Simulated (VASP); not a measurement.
Output of a VASP run:

OSZICAR:
```
       N       E                     dE             d eps       ncg     rms          rms(c)
DAV:   1     0.146171684612E+03    0.14617E+03   -0.10751E+04  1648   0.131E+03
DAV:   2    -0.179247150473E+02   -0.16410E+03   -0.15713E+03  1756   0.313E+02
DAV:   3    -0.306755714490E+02   -0.12751E+02   -0.12620E+02  2164   0.101E+02
DAV:   4    -0.308504241852E+02   -0.17485E+00   -0.17468E+00  1851   0.123E+01
DAV:   5    -0.308539540348E+02   -0.35298E-02   -0.35280E-02  2043   0.164E+00    0.177E+01
DAV:   6    -0.277441086024E+02    0.31098E+01   -0.28917E+01  2095   0.818E+01    0.180E+01
DAV:   7    -0.273049474557E+02    0.43916E+00   -0.38791E+00  2085   0.566E+01    0.868E+00
DAV:   8    -0.273321940157E+02   -0.27247E-01   -0.50951E-01  1926   0.648E+00    0.526E+00
DAV:   9    -0.273033838778E+02    0.28810E-01   -0.35197E-02  2343   0.451E+00    0.101E+00
DAV:  10    -0.273075066748E+02   -0.41228E-02   -0.10611E-02  2286   0.138E+00    0.196E-01
DAV:  11    -0.273073225330E+02    0.18414E-03   -0.16848E-03  2283   0.920E-01    0.713E-02
DAV:  12    -0.273074267482E+02   -0.10422E-03   -0.30127E-04  1748   0.155E-01    0.456E-02
DAV:  13    -0.273074623185E+02   -0.35570E-04   -0.38483E-05  1723   0.659E-02    0.130E-02
DAV:  14    -0.273074659505E+02   -0.36320E-05   -0.59622E-06  1785   0.228E-02    0.474E-03
DAV:  15    -0.273074664369E+02   -0.48642E-06   -0.84947E-07  1263   0.908E-03
   1 F= -.27307466E+02 E0= -.27307466E+02  d E =-.830968E-11  mag=     2.0000
```

### OUTCAR
```
------------------------ aborting loop because EDIFF is reached ----------------------------------------
  FORCE on cell =-STRESS in cart. coord.  units (eV):
  Direction    XX          YY          ZZ          XY          YZ          ZX
  --------------------------------------------------------------------------------------
  Total       -0.1821474     -0.1821472      2.7517736      0.0000000      0.0000000     -0.0000000
  in kB       -8.1949955     -8.1949894    123.8050845      0.0000000      0.0000000     -0.0000000
  external PRESSURE =      35.8050332 kB  Pullay stress =       0.0000000 kB
  volume of cell :       35.61
      direct lattice vectors                 reciprocal lattice vectors
     3.062618000  0.000000000  0.000000000     0.326518031  0.188515344  0.000000000
    -1.531309000  2.652304000  0.000000000     0.000000000  0.377030687  0.000000000
     0.000000000  0.000000000  4.383981000     0.000000000  0.000000000  0.228103178
  FREE ENERGIE OF THE ION-ELECTRON SYSTEM (eV)
  ---------------------------------------------------
  free  energy   TOTEN  =       -27.3074664369 eV

  energy  without entropy=      -27.3074664369  energy(sigma->0) =      -27.30746644

 total charge

# of ion       s       p       d       tot
------------------------------------------
    1        0.360   0.476   8.237   9.073
    2        0.648   0.142   0.000   0.790
    3        0.648   0.142   0.000   0.790
    4        1.577   3.589   0.000   5.167
    5        1.577   3.589   0.000   5.167
--------------------------------------------------
tot          4.810   7.940   8.237  20.987

 magnetization (x)

# of ion       s       p       d       tot
------------------------------------------
    1       -0.002   0.001   1.578   1.577
    2        0.001   0.004   0.000   0.004
    3        0.001   0.004   0.000   0.004
    4        0.021   0.152   0.000   0.173
    5        0.021   0.152   0.000   0.173
--------------------------------------------------
tot          0.041   0.313   1.578   1.933
```
(Selected blocks of OUTCAR.)

**POSCAR**
```
Ni(HO)2
1
    3.0626180000     0.0000000000     0.0000000000
   -1.5313090000     2.6523040000     0.0000000000
    0.0000000000     0.0000000000     4.3839810000
Ni H O
1 2 2
Direct
  0.0000000000   0.0000000000   0.0000000000
  0.3333330000   0.6666670000   0.5590700000
  0.6666670000   0.3333330000   0.4409300000
  0.3333330000   0.6666670000   0.7751200000
  0.6666670000   0.3333330000   0.2248800000
```

### Question
Write an INCAR and KPOINTS that could have produced this output.

### Answer
This is not unique; one that fits is the input of the run itself, PBEsol GGA, plane waves, VASP's PBE PAW potentials (set 64).

**KPOINTS**
```
Automatic mesh
0
Gamma
6 6 4
0 0 0
```

INCAR:
```
ISIF = 2   # forces and stress, cell fixed
SIGMA = 0.02   # width (eV)
LREAL = .False.   # projection in real space or not
SYSTEM = Ni(HO)2
ENCUT = 400   # plane-wave cut-off (eV)
ISPIN = 2   # spin-polarised
LASPH = .True.   # aspherical one-centre terms
NELM = 100   # most electronic steps
LCHARG = .False.
ISMEAR = -1   # Fermi-Dirac
LWAVE = .False.
EDIFF = 1E-6
PREC = Accurate
LORBIT = 11   # lm-projected
LMAXMIX = 4   # l cut-off of mixed one-centre charges
ALGO = Normal
GGA = PS   # PBEsol
```

POTCAR, in this order: Ni H O (PBE.64 set). Program: vasp_std. The INCAR's line for the spin-polarised start is left out here.

At this cut-off the stress carries a Pulay error, which pulls relaxed volumes low. The run has a spin-polarised start. Other spin orders were not tried in this run.

The structure comes from a computed database's NiH2O2 entry (P-3m1); how it stands against other phases isn't given here. The cell was not relaxed at this level, and its volume differs by -5.9 % from the start's.
